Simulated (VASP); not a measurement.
# Si (a cell with a defect) in VASP: notebook

Runs on Si (a cell with a defect). Level: LDA. Tasks: single point.

Program: VASP 6.6.1. These are calculated values, not measurements. Logs are shortened: lines on timing, memory, paths and dates and some standing lists are left out, and cuts for length are marked.

## 1. The cell of the first run

The cell holds a defect, 17 atoms: a = 7.679 Å, b = 7.679 Å, c = 7.679 Å, α = 60.00°, β = 60.00°, γ = 60.00°.

## 2. Single point, LDA

INCAR reads:

```
PREC     = Accurate       # precision mode
ENCUT    = 520            # plane-wave cutoff, eV
EDIFF    = 1E-6           # SCF threshold, eV
ISMEAR   = 0              # smearing method
SIGMA    = 0.02           # smearing width, eV
LREAL    = Auto         
LASPH    = T              # aspherical terms in the spheres
NELM     = 100            # most SCF steps
ALGO     = Normal         # electronic algorithm
ISIF     = 2              # what is computed and relaxed
LWAVE    = F              # write WAVECAR
LCHARG   = F              # write CHGCAR
NBANDS   = 48             # bands
```

KPOINTS reads:

```
Automatic mesh
0
Gamma
  2 2 2
```

POSCAR reads:

```
Si
1.0
    0.0000000000      5.4300000000      5.4300000000
    5.4300000000      0.0000000000      5.4300000000
    5.4300000000      5.4300000000      0.0000000000
Si
17
Direct
    0.0110938306      0.0112207182     -0.0333144567
    0.1239732044      0.1241555249      0.1147284530
    0.0031862799      0.0033426335      0.4871120626
    0.1352725599      0.1354272560      0.5942121547
   -0.0361230203      0.5176274401      0.0009047882
    0.1241267035      0.6373355433      0.1146438306
    0.0032608656      0.5066770718      0.4870148250
    0.1089347145      0.6323667587      0.6266067219
    0.5174699816     -0.0359331492      0.0009493554
    0.6372172192      0.1242680479      0.1146601289
    0.5065286372      0.0034024862      0.4870348987
    0.6322109576      0.1090732044      0.6266422652
    0.5177542357      0.5178328729      0.0007789134
    0.6036550645      0.6038274401      0.1890596685
    0.4762847145      0.4764278085      0.5711839779
    0.6323006446      0.6324369245      0.6264945672
    0.3352290055      0.3354023020      0.9943426335
```

Potentials or basis: VASP PAW LDA potentials, release 64 (Si).

Command:

```
> cat potpaw_LDA.64/Si/POTCAR > POTCAR
> mpirun -np 1 vasp_std > vasp.out
```

OUTCAR:

```text
PREC = Accurate
   ENCUT = 520
   EDIFF = 1E-6
   ISMEAR = 0
   LREAL = Auto
   LASPH = T
   NELM = 100
   ISIF = 2

 ion  position               nearest neighbor table
   1  0.011  0.011  0.967-   4 2.34   2 2.35  10 2.35   6 2.35
   2  0.124  0.124  0.115-   3 2.34   1 2.35  17 2.40   5 2.47   9 2.47
   3  0.003  0.003  0.487-   8 2.33  12 2.33   4 2.33   2 2.34
   4  0.135  0.135  0.594-   7 2.33  11 2.33   3 2.33   1 2.34
   5  0.964  0.518  0.001-  14 2.30   8 2.35  17 2.46   2 2.47   6 2.48
   6  0.124  0.637  0.115-   7 2.34   1 2.35  17 2.40  13 2.48   5 2.48
   7  0.003  0.507  0.487-  16 2.33   8 2.33   4 2.33   6 2.34
   8  0.109  0.632  0.627-   7 2.33   3 2.33  15 2.35   5 2.35
   9  0.517  0.964  0.001-  14 2.30  12 2.35  17 2.46   2 2.47  10 2.48
  10  0.637  0.124  0.115-  11 2.34   1 2.35  17 2.40  13 2.48   9 2.48
  11  0.507  0.003  0.487-  16 2.33  12 2.33   4 2.33  10 2.34
  12  0.632  0.109  0.627-  11 2.33   3 2.33  15 2.35   9 2.35
  13  0.518  0.518  0.001-  14 2.30  16 2.35  17 2.46  10 2.48   6 2.48
  14  0.604  0.604  0.189-  13 2.30   5 2.30   9 2.30  15 2.40
  15  0.476  0.476  0.571-  12 2.35   8 2.35  16 2.35  14 2.40  17 2.65
  16  0.632  0.632  0.626-   7 2.33  11 2.33  15 2.35  13 2.35
  17  0.335  0.335  0.994-   6 2.40  10 2.40   2 2.40   9 2.46   5 2.46  13 2.46  15 2.65

  LATTYP: Found a face centered cubic cell.
 ALAT       =    10.8600000000

  Lattice vectors:

 A1 = (   0.0000000000,   5.4300000000,   5.4300000000)
 A2 = (   5.4300000000,   0.0000000000,   5.4300000000)
 A3 = (   5.4300000000,   5.4300000000,   0.0000000000)

Analysis of symmetry for initial positions (statically):
=====================================================================
 Subroutine PRICEL returns:
 Original cell was already a primitive cell.

 Routine SETGRP: Setting up the symmetry group for a
 face centered cubic supercell.

 Subroutine GETGRP returns: Found  1 space group operations
 (whereof  1 operations were pure point group operations)
 out of a pool of 48 trial point group operations.

The static configuration has the point symmetry C_1 .

Analysis of symmetry for dynamics (positions and initial velocities):
=====================================================================
 Subroutine PRICEL returns:
 Original cell was already a primitive cell.

 Routine SETGRP: Setting up the symmetry group for a
 face centered cubic supercell.

 Subroutine GETGRP returns: Found  1 space group operations
 (whereof  1 operations were pure point group operations)
 out of a pool of 48 trial point group operations.

The dynamic configuration has the point symmetry C_1 .

 Subroutine INISYM returns: Found  1 space group operations
 (whereof  1 operations are pure point group operations),
 and found     1 'primitive' translations

----------------------------------------------------------------------------------------

                                     Primitive cell

  volume of cell :     320.2060

  direct lattice vectors                    reciprocal lattice vectors
     0.000000000  5.430000000  5.430000000    -0.092081031  0.092081031  0.092081031
     5.430000000  0.000000000  5.430000000     0.092081031 -0.092081031  0.092081031
     5.430000000  5.430000000  0.000000000     0.092081031  0.092081031 -0.092081031

  length of vectors
     7.679179644  7.679179644  7.679179644     0.159489025  0.159489025  0.159489025

  position of ions in fractional coordinates (direct lattice)
     0.011093831  0.011220718  0.966685543
     0.123973204  0.124155525  0.114728453
     0.003186280  0.003342633  0.487112063
     0.135272560  0.135427256  0.594212155
     0.963876980  0.517627440  0.000904788
     0.124126704  0.637335543  0.114643831
[... 9 lines left out ...]
     0.632300645  0.632436924  0.626494567
     0.335229005  0.335402302  0.994342633

  ion indices of the primitive-cell ions
   primitive index   ion index
                 1           1
                 2           2
                 3           3
                 4           4
                 5           5
                 6           6
[... 9 lines left out ...]
                16          16
                17          17

----------------------------------------------------------------------------------------

 KPOINTS: Automatic mesh

Automatic generation of k-mesh.
 Grid dimensions read from file:
 generate k-points for:    2    2    2

 Generating k-lattice:

  Cartesian coordinates                     Fractional coordinates (reciprocal lattice)
    -0.046040516  0.046040516  0.046040516     0.500000000  0.000000000  0.000000000
     0.046040516 -0.046040516  0.046040516     0.000000000  0.500000000  0.000000000
     0.046040516  0.046040516 -0.046040516     0.000000000  0.000000000  0.500000000

  Length of vectors
     0.079744512  0.079744512  0.079744512

  Shift w.r.t. Gamma in fractional coordinates (k-lattice)
     0.000000000  0.000000000  0.000000000

[... 78 lines left out ...]
  free energy    TOTEN  =       -97.26240402 eV

  energy without entropy =      -97.25801946  energy(sigma->0) =      -97.26021174

 E-fermi :   6.6460     XC(G=0):  -9.8654

 val. band max:        6.6203087985   @ k =   0.0000   0.0000   0.0000
 cond. band min:       6.6514122566   @ k =   0.0000   0.5000   0.5000
 fundamental gap:      0.0311034581
 Fermi energy:         6.6460356007

 k-point     1 :       0.0000    0.0000    0.0000
  band No.  band energies     occupation
      1      -6.2799      2.00000
      2      -3.9244      2.00000
      3      -3.6471      2.00000
      4      -3.6466      2.00000
      5      -3.4353      2.00000
      6      -2.7392      2.00000
[... 38 lines left out ...]
     45       8.3830      0.00000
     46       8.7739      0.00000

 k-point     2 :       0.5000    0.0000    0.0000
  band No.  band energies     occupation
      1      -5.8188      2.00000
      2      -5.0345      2.00000
      3      -3.6637      2.00000
      4      -3.4489      2.00000
      5      -3.2398      2.00000
      6      -3.0499      2.00000
[... 38 lines left out ...]
     45       9.4613      0.00000
     46       9.9126      0.00000

 k-point     3 :       0.0000    0.5000    0.0000
  band No.  band energies     occupation
      1      -5.8189      2.00000
      2      -5.0344      2.00000
      3      -3.6638      2.00000
      4      -3.4490      2.00000
      5      -3.2397      2.00000
      6      -3.0500      2.00000
[... 38 lines left out ...]
     45       9.4615      0.00000
     46       9.9123      0.00000

 k-point     4 :       0.0000    0.0000    0.5000
  band No.  band energies     occupation
      1      -5.8863      2.00000
      2      -4.9151      2.00000
      3      -3.4813      2.00000
      4      -3.4199      2.00000
      5      -3.4192      2.00000
      6      -3.0567      2.00000
[... 38 lines left out ...]
     45       9.7352      0.00000
     46       9.8817      0.00000

 k-point     5 :       0.5000    0.5000    0.5000
  band No.  band energies     occupation
      1      -5.8187      2.00000
      2      -5.0350      2.00000
      3      -3.6636      2.00000
      4      -3.4487      2.00000
      5      -3.2401      2.00000
      6      -3.0495      2.00000
[... 38 lines left out ...]
     45       9.4607      0.00000
     46       9.9133      0.00000

 k-point     6 :       0.5000    0.5000    0.0000
  band No.  band energies     occupation
      1      -5.6901      2.00000
      2      -4.7512      2.00000
      3      -4.0953      2.00000
      4      -3.9001      2.00000
      5      -3.8388      2.00000
      6      -3.6750      2.00000
[... 38 lines left out ...]
     45      10.1674      0.00000
     46      10.3032      0.00000

 k-point     7 :       0.0000    0.5000    0.5000
  band No.  band energies     occupation
      1      -5.6903      2.00000
      2      -4.7505      2.00000
      3      -4.0953      2.00000
      4      -3.9003      2.00000
      5      -3.8386      2.00000
      6      -3.6755      2.00000
[... 38 lines left out ...]
     45      10.1695      0.00000
     46      10.3030      0.00000

 k-point     8 :       0.5000    0.0000    0.5000
  band No.  band energies     occupation
      1      -5.6903      2.00000
      2      -4.7507      2.00000
      3      -4.0953      2.00000
      4      -3.9002      2.00000
      5      -3.8386      2.00000
      6      -3.6753      2.00000
[... 38 lines left out ...]
     45      10.1689      0.00000
     46      10.3031      0.00000
 [bands above 46 left out]

------------------------ aborting loop because EDIFF is reached ----------------------------------------

  FORCE on cell =-STRESS in cart. coord.  units (eV):
  Direction    XX          YY          ZZ          XY          YZ          ZX
  --------------------------------------------------------------------------------------
  -------------------------------------------------------------------------------------
  Total        1.7263621      1.7234136      1.7117804     -1.1985844      1.1877446      1.1910171
  in kB        8.6379956      8.6232427      8.5650353     -5.9972162      5.9429785      5.9593529
  external PRESSURE =       8.6087579 kB  Pullay stress =       0.0000000 kB

 VOLUME and BASIS-vectors are now :
 -----------------------------------------------------------------------------
  energy-cutoff  :      520.00
  volume of cell :      320.21
      direct lattice vectors                 reciprocal lattice vectors
     0.000000000  5.430000000  5.430000000    -0.092081031  0.092081031  0.092081031
     5.430000000  0.000000000  5.430000000     0.092081031 -0.092081031  0.092081031
     5.430000000  5.430000000  0.000000000     0.092081031  0.092081031 -0.092081031

 POSITION                                       TOTAL-FORCE (eV/Angst)
 -----------------------------------------------------------------------------------
      5.31003      5.30934      0.12117         0.010943      0.011353     -0.011691
      1.29714      1.29615      1.34734         0.011978      0.012603     -0.002996
      2.66317      2.66232      0.03545         0.006922      0.006655      0.002482
      3.96194      3.96110      1.46990        -0.011040     -0.010476      0.009988
      2.81563      5.23876      8.04457         0.024382     -0.045065     -0.021750
      4.08325      1.29652      4.13474         0.004758      0.010530     -0.011957
[... 9 lines left out ...]
      6.83600      6.83526      6.86753        -0.003525     -0.004073     -0.031910
      7.22051      7.21957      3.64153        -0.069561     -0.069717      0.070412
 -----------------------------------------------------------------------------------
    total drift:                               -0.001686     -0.001426     -0.000400

  FREE ENERGIE OF THE ION-ELECTRON SYSTEM (eV)
  ---------------------------------------------------
  free  energy   TOTEN  =       -97.2624040156 eV

  energy  without entropy=      -97.2580194584  energy(sigma->0) =      -97.26021174
```

It took 5.4 min on 1 thread of AMD EPYC, shared host; peak memory 0.34 GiB.

Results:

```yaml
Free_energy: -97.2624 eV
Pressure: 0.9 GPa
Largest_force: 0.121 eV/Å
Band_gap_on_the_k_mesh: zero (band 34 reaches 6.65 eV, above the bottom of band 35 at 6.62 eV)
```

Forces on the atoms (eV/Å):
```
Si   0.011  0.011 -0.012
Si   0.012  0.013 -0.003
Si   0.007  0.007  0.002
Si  -0.011 -0.010  0.010
Si   0.024 -0.045 -0.022
Si   0.005  0.011 -0.012
Si  -0.002  0.008 -0.008
Si  -0.004  0.031  0.004
Si  -0.046  0.024 -0.022
Si   0.011  0.004 -0.013
Si   0.008 -0.002 -0.007
Si   0.031 -0.004  0.004
Si   0.022  0.021  0.043
Si  -0.002 -0.002  0.003
Si   0.008  0.008 -0.008
Si  -0.004 -0.004 -0.032
Si  -0.070 -0.070  0.070
```

Stress tensor (GPa, compression positive):
```
 0.86 -0.60  0.60
-0.60  0.86  0.59
 0.60  0.59  0.86
```

Caveat: the k points lie up to 0.50 Å⁻¹ apart.

## 3. Single point, LDA

INCAR reads:

```
  PREC = Accurate
  ENCUT = 520
  EDIFF = 1E-6
  ISMEAR = 0
  SIGMA = 0.02
  LREAL = Auto
  LASPH = T
  NELM = 80
  ALGO = Normal
  ISIF = 2
  LWAVE = F
  LCHARG = T
  GGA = CA
  LELF = T
  LVHAR = T
  NBANDS = 48
```

KPOINTS reads:

```
regular mesh
0
Gamma
  2 2 2
```

POSCAR reads:

```
Si
1.0
    0.0000000000      5.4300000000      5.4300000000
    5.4300000000      0.0000000000      5.4300000000
    5.4300000000      5.4300000000      0.0000000000
Si
17
Direct
    0.0208120626      0.0207717311     -0.0629918048
    0.1068215470      0.1070099448      0.1248880295
   -0.0075002762     -0.0074728361      0.4990604972
    0.1481701657      0.1481661142      0.5550944751
   -0.0125692449      0.5005239411      0.0108049724
    0.1077735727      0.6604549724      0.1243452118
   -0.0072146409      0.5155466851      0.4986170350
    0.1180991713      0.6214848066      0.6383978821
    0.5004856354     -0.0124813996      0.0108471455
    0.6605319521      0.1077754144      0.1244516575
    0.5155421731     -0.0072441989      0.4987069982
    0.6214707182      0.1181044199      0.6384517495
    0.5009623389      0.5009078269      0.0106363720
    0.6136662063      0.6137415285      0.1588093002
    0.4893559853      0.4893464088      0.5315276243
    0.6216968692      0.6216646409      0.6381830571
    0.2892150092      0.2891616022      1.1317389503
```

Potentials or basis: VASP PAW LDA potentials, release 64 (Si).

Command:

```
> cat potpaw_LDA.64/Si/POTCAR > POTCAR
> mpirun -np 1 vasp_std > vasp.out
```

Wall time 5.6 min (1 thread of AMD EPYC, shared host); peak memory 0.34 GiB.

Results (log left out):

```yaml
Free_energy: -97.2626 eV
Pressure: 0.9 GPa
Largest_force: 0.109 eV/Å
Band_gap_on_the_k_mesh: zero (band 34 reaches 6.65 eV, above the bottom of band 35 at 6.61 eV)
```

Forces in eV/Å, atoms in the order of the input:
```
Si  -0.003 -0.003  0.001
Si  -0.019 -0.018 -0.039
Si   0.002  0.002  0.018
Si  -0.010 -0.009  0.009
Si  -0.013  0.002  0.021
Si   0.046 -0.024  0.017
Si  -0.016  0.003 -0.003
Si  -0.010  0.005  0.009
Si   0.000 -0.013  0.019
Si  -0.024  0.044  0.015
Si   0.002 -0.016 -0.003
Si   0.004 -0.010  0.010
Si  -0.019 -0.021 -0.007
Si  -0.001 -0.001  0.001
Si   0.005  0.004 -0.001
Si  -0.008 -0.009 -0.005
Si   0.063  0.063 -0.062
```

Stress tensor (GPa, compression positive):
```
 0.88 -0.62  0.60
-0.62  0.88  0.60
 0.60  0.60  0.85
```

Levels at points of the mesh, in eV from the Fermi level:
| k point | band 30 | band 31 | band 32 | band 33 | band 34 | band 35 | band 36 | band 37 | band 38 | band 39 |
| --- | --- | --- | --- | --- | --- | --- | --- | --- | --- | --- |
| (0.00, 0.00, 0.00) | -1.39 | -1.12 | -0.64 | -0.64 | -0.42 | -0.03 | -0.02 | 0.26 | 0.26 | 0.79 |
| (0.50, 0.00, 0.00) | -1.39 | -1.31 | -1.28 | -0.83 | -0.15 | 0.21 | 0.70 | 0.94 | 1.06 | 1.33 |
| (0.00, 0.50, 0.00) | -1.39 | -1.30 | -1.28 | -0.83 | -0.15 | 0.21 | 0.70 | 0.94 | 1.06 | 1.33 |
| (0.00, 0.00, 0.50) | -1.32 | -1.32 | -1.21 | -1.21 | -0.20 | 0.40 | 0.42 | 1.19 | 1.19 | 1.22 |
| (0.50, 0.50, 0.50) | -1.39 | -1.31 | -1.28 | -0.83 | -0.14 | 0.21 | 0.70 | 0.94 | 1.06 | 1.33 |
| (0.50, 0.50, 0.00) | -1.85 | -1.81 | -1.63 | -0.70 | 0.01 | 0.44 | 1.33 | 1.48 | 1.59 | 1.94 |
| (0.00, 0.50, 0.50) | -1.85 | -1.81 | -1.63 | -0.71 | 0.01 | 0.44 | 1.33 | 1.47 | 1.59 | 1.95 |
| (0.50, 0.00, 0.50) | -1.85 | -1.81 | -1.63 | -0.71 | 0.01 | 0.44 | 1.33 | 1.47 | 1.59 | 1.95 |

Caveat: the k points lie up to 0.50 Å⁻¹ apart.

## 4. Single point, LDA

INCAR reads:

```
SYSTEM = Si
ALGO = Normal
EDIFF = 1E-6
ENCUT = 520
ISIF = 2
ISMEAR = 0
LASPH = .TRUE.
LCHARG = .TRUE.
LELF = .TRUE.
LREAL = Auto
LVHAR = .TRUE.
LWAVE = .FALSE.
NBANDS = 48
NELM = 100
PREC = Accurate
SIGMA = 0.02
```

KPOINTS reads:

```
k-points
0
G
  2 2 2
  0 0 0
```

POSCAR reads:

```
Si
1.0
    0.0000000000      5.4300000000      5.4300000000
    5.4300000000      0.0000000000      5.4300000000
    5.4300000000      5.4300000000      0.0000000000
Si
17
Direct
    0.0073816759      0.0075765193     -0.0219837017
    0.1213744936      0.1216209024      0.1205551565
    0.0011220994      0.0013565378      0.4923594843
    0.1319921731      0.1322273481      0.6042767035
   -0.0193455801      0.5073958564      0.0049772560
    0.1215850829      0.6369777164      0.1203745856
    0.0012102210      0.5058860958      0.4921684162
    0.1154825046      0.6294163904      0.6262793738
    0.5071526703     -0.0191033149      0.0050567219
    0.6367883057      0.1217824125      0.1204159300
    0.5056508287      0.0014230203      0.4922123389
    0.6291823204      0.1156666667      0.6263569061
    0.5074837017      0.5076485267      0.0047142726
    0.6123622468      0.6126005525      0.1631626151
    0.4883537753      0.4885504604      0.5350825046
    0.6292943831      0.6295008287      0.6260216390
    0.3578328729      0.3580790976      0.9267680479
```

Command:

```
> cat potpaw_LDA.64/Si/POTCAR > POTCAR
> mpirun -np 1 vasp_std > vasp.out
```

It took 3.8 min on 1 thread of AMD EPYC 7R43 (Zen 3), shared host; peak memory 0.33 GiB.

It converged, with:

```yaml
Free_energy: -97.4412 eV
Pressure: 1.5 GPa
Largest_force: 0.312 eV/Å
Band_gap_on_the_k_mesh: zero (band 34 reaches 6.78 eV, above the bottom of band 35 at 6.65 eV)
```

Forces in eV/Å, atoms in the order of the input:
```
Si   0.045  0.044 -0.043
Si   0.025  0.025 -0.021
Si   0.020  0.020 -0.027
Si   0.041  0.041 -0.042
Si  -0.011  0.092  0.013
Si   0.023  0.025 -0.025
Si   0.026  0.021 -0.021
Si  -0.003  0.030  0.002
Si   0.092 -0.011  0.012
Si   0.025  0.023 -0.026
Si   0.021  0.027 -0.021
Si   0.030 -0.003  0.002
Si  -0.012 -0.012 -0.094
Si  -0.054 -0.054  0.055
Si  -0.084 -0.085  0.086
Si  -0.002 -0.002 -0.030
Si  -0.180 -0.180  0.180
```

Stress tensor (GPa, compression positive):
```
 1.48 -0.29  0.29
-0.29  1.48  0.29
 0.29  0.29  1.47
```

Levels at points of the mesh, in eV from the Fermi level:
| k point | band 31 | band 32 | band 33 | band 34 | band 35 | band 36 | band 37 | band 38 |
| --- | --- | --- | --- | --- | --- | --- | --- | --- |
| (0.00, 0.00, 0.00) | -0.82 | -0.74 | -0.74 | -0.42 | -0.13 | -0.13 | 0.07 | 0.07 |
| (0.50, 0.00, 0.00) | -1.39 | -1.37 | -1.19 | -0.24 | 0.28 | 0.74 | 0.80 | 0.88 |
| (0.00, 0.50, 0.00) | -1.39 | -1.37 | -1.19 | -0.25 | 0.28 | 0.74 | 0.80 | 0.88 |
| (0.00, 0.00, 0.50) | -1.50 | -1.33 | -1.33 | -0.34 | 0.42 | 0.42 | 1.02 | 1.02 |
| (0.50, 0.50, 0.50) | -1.40 | -1.37 | -1.19 | -0.24 | 0.28 | 0.74 | 0.80 | 0.88 |
| (0.50, 0.50, 0.00) | -1.93 | -1.78 | -0.92 | 0.01 | 0.57 | 1.09 | 1.19 | 1.21 |
| (0.00, 0.50, 0.50) | -1.93 | -1.78 | -0.92 | 0.01 | 0.57 | 1.09 | 1.19 | 1.21 |
| (0.50, 0.00, 0.50) | -1.93 | -1.78 | -0.92 | 0.01 | 0.57 | 1.09 | 1.19 | 1.21 |

Caveat: the k points lie up to 0.50 Å⁻¹ apart.
